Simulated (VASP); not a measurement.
Here is a VASP 6.6.1 calculation.

The input POSCAR:

```
NaInSeS2
1.0
    4.0259130000     -0.0037140000      0.0130530000
   -2.0161730000      3.4831590000     -0.0100370000
   -1.9911450000      1.1551840000      7.0530990000
Na S In Se
1 2 1 1
Direct
    0.4941840000      0.4681230000      0.5122560000
    0.3743050000      0.8200740000      0.8001100000
    0.7073610000      0.2611660000      0.2385440000
    0.9614020000      0.9904560000      0.9950790000
    0.0480230000      0.8970670000      0.3157520000
```

Contents of INCAR.step1:

```
ALGO     = Normal         # electronic algorithm
EDIFF    = 1E-4           # SCF threshold, eV
ENCUT    = 520            # plane-wave cutoff, eV
GGA      = PE             # functional
ISMEAR   = 0              # smearing method
LASPH    = T              # aspherical terms in the spheres
LCHARG   = F              # write CHGCAR
LREAL    = F              # projectors in reciprocal space
LWAVE    = T              # write WAVECAR
NBANDS   = 27             # bands
NELM     = 100            # most SCF steps
PREC     = Accurate       # precision mode
SIGMA    = 0.0168         # smearing width, eV
```

File INCAR.step2:

```
ALGO     = Normal         # electronic algorithm
EDIFF    = 1E-6           # SCF threshold, eV
ENCUT    = 520            # plane-wave cutoff, eV
ISIF     = 2              # what is computed and relaxed
ISMEAR   = 0              # smearing method
ISTART   = 1            
LASPH    = T              # aspherical terms in the spheres
LCHARG   = T              # write CHGCAR
LELF     = T              # ELF
LMIXTAU  = T            
LREAL    = F              # projectors in reciprocal space
LVHAR    = T            
LWAVE    = F              # write WAVECAR
METAGGA  = R2SCAN         # meta-GGA
NBANDS   = 27             # bands
NELM     = 100            # most SCF steps
PREC     = Accurate       # precision mode
SIGMA    = 0.0168         # smearing width, eV
```

Contents of KPOINTS:

```
k-points
0
Gamma
  5 5 3
```

Potentials or basis: VASP PAW PBE potentials, release 64 (Na_pv, S, In_d, Se).

Run with:

```console
$ cat potpaw_PBE.64/Na_pv/POTCAR potpaw_PBE.64/S/POTCAR potpaw_PBE.64/In_d/POTCAR potpaw_PBE.64/Se/POTCAR > POTCAR
$ cp INCAR.step1 INCAR
$ mpirun -np 1 vasp_std > vasp.out
$ cp INCAR.step2 INCAR
$ mpirun -np 1 vasp_std > vasp.out
```

Q: Predict the band gap on the k mesh.

A: None (metal or under the smearing width).

Q: What does it give for the pressure?

A: 21.5 GPa.

Forces in eV/Å, atoms in the order of the input:
```
Na  -0.626  0.222  1.142
S   -1.740 -0.980 -0.673
S   -0.199 -0.171  0.308
In   2.056  0.736 -4.284
Se   0.508  0.193  3.506
```

Caveat: the k mesh is coarse (spacing up to 0.37 Å⁻¹), so the values aren't converged; so large a pressure means that the cell lies far from this level's equilibrium, or that cutoff or potentials fall short; the potentials were made for another functional, which shifts forces and pressure.

The r2SCAN single point behind this (5 atoms in its input) took 4.7 min of wall time on one MPI rank of Intel Xeon Platinum 8488C (Sapphire Rapids). The host was shared with other jobs.
